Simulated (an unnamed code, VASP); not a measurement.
# Cross-check of WSe2 between VASP and the unnamed code, part 2 of 2

One calculation is typed for both programs; each brings its own data sets. How far apart do they land? The cell is generated by rule, not measured, and may not be a known phase. Of the first pair: The structure shown is the start of the unnamed-code relaxation below; VASP solves that cell, so the two are compared at the walk's first step.

VASP 6.6.1 and the unnamed code.

So far: The structure; the unnamed code: relaxation, PBE with D3(BJ); VASP: single point, PBE with D3(BJ), start cell, pair 1.

The structure was built from a prototype and need not be the compound's stable phase.

**4. Differences**

Known differences besides the potentials themselves: fixed occupations in the unnamed code, narrow Gaussian smearing in VASP; the data sets hold 138 valence electrons in the unnamed code (on its default PAW (the set named soft_2) files) and 54 in VASP; the cutoff is 420 eV in the unnamed code and 520 eV in VASP. Total energies have different zeros and are not compared.

Forces (eV/Å; atoms numbered as in POSCAR):

| atom | unnamed code x, y, z | VASP x, y, z |
| --- | --- | --- |
| Se1 | 0.000, 0.000, -0.896 | 0.000, 0.000, -0.882 |
| Se2 | 0.000, 0.000, 0.922 | 0.000, 0.000, 0.908 |
| Se3 | 0.000, 0.000, -0.896 | 0.000, 0.000, -0.882 |
| Se4 | 0.000, 0.000, 0.922 | 0.000, 0.000, 0.908 |
| Se5 | 0.000, 0.000, -0.896 | 0.000, 0.000, -0.882 |
| Se6 | 0.000, 0.000, 0.922 | 0.000, 0.000, 0.908 |
| W7 | 0.000, 0.000, -0.025 | 0.000, 0.000, -0.026 |
| W8 | 0.000, 0.000, -0.025 | 0.000, 0.000, -0.026 |
| W9 | 0.000, 0.000, -0.025 | 0.000, 0.000, -0.026 |

The forces differ by 6.7 meV/Å r.m.s., which is 1.6 % of the r.m.s. force of 0.422 eV/Å (both taken over all components).

**5. The unnamed code: relaxation, PBE with D3(BJ)**

This run makes the geometry at which the two programs are then compared.

The structure compared here is the end of the unnamed-code relaxation.

This is the run of step 2 again, met here at its other cell.

**6. VASP: single point, PBE with D3(BJ), cell relaxed in part, pair 2**

The same cell, functional and mesh now go to VASP, with its own data sets.

File INCAR:

```
SYSTEM = WSe2
PREC = Accurate
ENCUT = 600
EDIFF = 1E-06
NELM = 120
ISMEAR = 0
SIGMA = 0.01
LREAL = .FALSE.
ALGO = Normal
GGA = PE
IVDW = 12
NBANDS = 36
LASPH = .TRUE.
LORBIT = 11
LWAVE = .FALSE.
LCHARG = .FALSE.
ISIF = 2
GGA_COMPAT = .FALSE.
EFERMI = MIDGAP
KPAR = 2
```

File POSCAR:

```
WSe2
1.0
    3.1700000000      0.0000000000      0.0000000000
   -1.5850000000      2.7453005300      0.0000000000
    0.0000000000      0.0000000000     19.5117983912
Se W
6 3
Direct
    0.3333333333      0.6666666667      0.9977072595
    0.3333333333      0.6666666667      0.1746385740
    0.0000000000      1.0000000000      0.3310405928
    0.0000000000      1.0000000000      0.5079719074
    0.6666666667      0.3333333333      0.6643739262
    0.6666666667      0.3333333333      0.8413052407
    0.0000000000      1.0000000000      0.0861157049
    0.6666666667      0.3333333333      0.4194490383
    0.3333333333      0.6666666667      0.7527823716
```

File KPOINTS:

```
Automatic mesh
0
Gamma
8 8 2
0 0 0
```

Potentials, in the order of the species: Se and W (PBE family, release 64).

Started as:

```console
mpirun -np 2 vasp_std
```

Numbers of over 12 decimals in the logs are rounded to 6 here.

Log:

```text
[... set-up lines as in an earlier step ...]
 entering main loop
       N       E                     dE             d eps       ncg     rms          rms(c)
DAV:   1     0.306148561056E+03    0.30615E+03   -0.25407E+04  1440   0.148E+03
DAV:   2    -0.392616843030E+02   -0.34541E+03   -0.33200E+03  1912   0.293E+02
DAV:   3    -0.662044424430E+02   -0.26943E+02   -0.26584E+02  1756   0.768E+01
DAV:   4    -0.669606908417E+02   -0.75625E+00   -0.75184E+00  2032   0.131E+01
[...]
DAV:  13    -0.642386899276E+02   -0.10589E-04   -0.50779E-05  1888   0.350E-02    0.150E-02
DAV:  14    -0.642386929777E+02   -0.30502E-05   -0.42827E-06  1692   0.933E-03    0.499E-03
DAV:  15    -0.642386934693E+02   -0.49159E-06   -0.48407E-07  1020   0.303E-03
   1 F= -.68743701E+02 E0= -.68743701E+02  d E =0.000000E+00
```

Parts of OUTCAR (step 6):

```text
 Edisp (eV)   -4.50501

  Total       9.28416     9.28416    -0.31349     0.00000     0.00000    -0.00000
  in kB      87.60053    87.60053    -2.95797     0.00000     0.00000    -0.00000
  external pressure =       57.41 kB  Pullay stress =        0.00 kB

 POSITION                                       TOTAL-FORCE (eV/Angst)
 -----------------------------------------------------------------------------------
     -0.00000      1.83020     19.46706         0.000000     -0.000000      0.031752
     -0.00000      1.83020      3.40751         0.000000      0.000000     -0.030553
      0.00000      0.00000      6.45920         0.000000     -0.000000      0.031752
      0.00000      0.00000      9.91145        -0.000000      0.000000     -0.030553
      1.58500      0.91510     12.96313        -0.000000     -0.000000      0.031752
      1.58500      0.91510     16.41538        -0.000000      0.000000     -0.030553
      0.00000      0.00000      1.68027        -0.000000     -0.000000     -0.001199
      1.58500      0.91510      8.18421        -0.000000     -0.000000     -0.001199
     -0.00000      1.83020     14.68814        -0.000000     -0.000000     -0.001199
 -----------------------------------------------------------------------------------
    total drift:                                0.000000     -0.000000     -0.000153

  FREE ENERGIE OF THE ION-ELECTRON SYSTEM (eV)
  ---------------------------------------------------
  free  energy   TOTEN  =       -68.7437008610 eV

  energy  without entropy=      -68.7437008610  energy(sigma->0) =      -68.74370086

[... 1 part as in an earlier step ...]

[... 2 further parts left out ...]
[key lines of the parts left out:]
E-fermi :   6.3441
```

The run ends at a pressure of 5.74 GPa, with forces up to 0.032 eV/Å.

**7. Differences**

What differs besides the data sets and the points named for the pairs above, as far as they apply: the data sets hold 138 valence electrons in the unnamed code (on its default PAW (the set named soft_2) files) and 54 in VASP; the cutoff is 420 eV in the unnamed code and 600 eV in VASP; the unnamed code's pressure holds a Pulay correction, VASP's none. Total energies have different zeros and are not compared.

Both answers:

| quantity | unnamed code | VASP | difference |
| --- | --- | --- | --- |
| pressure (GPa) | 6.10 | 5.74 | +0.36 |
| gap on the k mesh (eV) | 1.174 | 1.178 | -0.004 |

The largest component of a force difference here is 30 meV/Å. A gap on the mesh is an upper bound, since the band edges may lie between its points; neither run holds spin-orbit coupling, which can move the band edges of a compound of W.

**8. Other set-ups**

Further runs change the set-up of one program: the unnamed code's method, potentials or start, or VASP's data sets, cutoff or form of LDA. The table gives the unnamed code less VASP for each quantity, since a change that brings one quantity closer may part another.

| run | r.m.s. force difference (meV/Å) | pressure (GPa) | gap on the k mesh (eV) |
| --- | --- | --- | --- |
| as above | 14 | 0.36 | -0.0036 |
| VASP with the data sets Se_sv_GW and W and a cutoff of 620 eV | 30 | 2.1 | -0.0094 |

**9. Results**

```yaml
r_m_s_force_difference_single_point_pbe_with_d3_bj_start_cell_pair_1: 1.6 % of the r.m.s. force
r_m_s_force_difference_single_point_pbe_with_d3_bj_cell_relaxed_in_part_pair_2: 14 meV/Å
```

The r.m.s. force difference is 14 meV/Å (single point, PBE with D3(BJ), cell relaxed in part, pair 2), beyond the 12 meV/Å picked in this series as the mark of a large difference. The data sets hold unlike numbers of valence electrons (138 in the unnamed code and 54 in VASP), so part of the differences may come from the potentials. Single point, PBE with D3(BJ), cell relaxed in part, pair 2, VASP with the data sets Se_sv_GW and W and a cutoff of 620 eV: r.m.s. force difference goes from 14 to 30 meV/Å; the difference in pressure goes from 0.36 to 2.1 GPa; the difference in gap on the k mesh goes from -0.0036 to -0.0094 eV. Such differences can come from data sets, numerical settings and the points named under the comparisons, not from the functional's error against experiment.

[Lines on the potential files, build, host, timing and source positions are cut from VASP's logs without a mark.]

[Logs are printed without paths, hosts, clocks, repeated set-up lines and the standing remarks that a program may print on its own settings, such as how far it seeks lower states.]

[Hosts, paths, dates, database ids (printed as entryN), source tags and the programs' standing remarks are cut or masked in the printed files.]

[VASP runs that did not converge can be left out without a line of their own.]
